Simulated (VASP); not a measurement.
Input:

```
CELL_PARAMETERS angstrom
      0.00000     2.95537     2.95537
      2.95537     0.00000     2.95537
      2.95537     2.95537     0.00000
ATOMIC_POSITIONS crystal
  Eu 0.00000 0.00000 0.00000
  S  0.50000 0.50000 0.50000
```

Method: vdW-DF-cx, VASP's PBE PAW potentials (set 64) (plane waves; VASP 6.6.1). Settings: 520 eV cut-off, 8×8×8 Γ-centred mesh, Gaussian smearing of 0.050 eV, potentials Eu_2 S.

The 4f electrons are frozen in the core of the lanthanide potential, so 4f levels, which can set the real gap, and their magnetism are missing.

Q: Give the stress tensor in GPa (positive for a compressed cell).

A: 
```
-3.27   0.00   0.00
 0.00  -3.27   0.00
 0.00   0.00  -3.27
```
The pressure is its mean diagonal, -3.27 GPa.

The compound is EuS in the rock salt structure. This cell is one point of a volume scan, at 1.06 of the reference volume.
